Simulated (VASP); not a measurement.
OSZICAR of a VASP run on Al$_{3}$Sc (L1_2):

OSZICAR:
```
       N       E                     dE             d eps       ncg     rms          rms(c)
DAV:   1     0.970034232994E+02    0.97003E+02   -0.73403E+03  1816   0.105E+03
DAV:   2    -0.132819358766E+02   -0.11029E+03   -0.10847E+03  1810   0.335E+02
DAV:   3    -0.201667773749E+02   -0.68848E+01   -0.65921E+01  2736   0.640E+01
DAV:   4    -0.203116123499E+02   -0.14483E+00   -0.14392E+00  2572   0.103E+01
DAV:   5    -0.203141356241E+02   -0.25233E-02   -0.25225E-02  2590   0.130E+00    0.854E+00
DAV:   6    -0.193490958419E+02    0.96504E+00   -0.50185E+00  3026   0.255E+01    0.298E+00
DAV:   7    -0.193005342949E+02    0.48562E-01   -0.10324E-01  2320   0.290E+00    0.175E+00
DAV:   8    -0.192766563746E+02    0.23878E-01   -0.41223E-02  2870   0.189E+00    0.244E-01
DAV:   9    -0.192763403324E+02    0.31604E-03   -0.35769E-03  2386   0.694E-01    0.112E-01
DAV:  10    -0.192762620293E+02    0.78303E-04   -0.34690E-04  3004   0.222E-01    0.685E-02
DAV:  11    -0.192762696078E+02   -0.75785E-05   -0.68362E-05  2832   0.799E-02    0.395E-02
DAV:  12    -0.192762581123E+02    0.11496E-04   -0.88210E-05  2990   0.115E-01    0.748E-03
DAV:  13    -0.192762577579E+02    0.35440E-06   -0.96333E-06  2700   0.337E-02
   1 F= -.19276258E+02 E0= -.19275804E+02  d E =-.136033E-02
```

Q: Which electronic solver shows in the log?

A: It is blocked Davidson (ALGO = Normal, or the opening steps of other solvers). The INCAR had ALGO = Normal.

Q: Can the final energy be trusted as converged?

A: The run converged. It stopped with EDIFF = 1E-6, NELM = 100 (PBE GGA, plane waves, VASP's PBE PAW potentials (set 64)).

The compound is Al3Sc in the L1_2 structure. The cell is strained from cubic to orthorhombic and was not relaxed, and one Al atom is displaced from its ideal site.
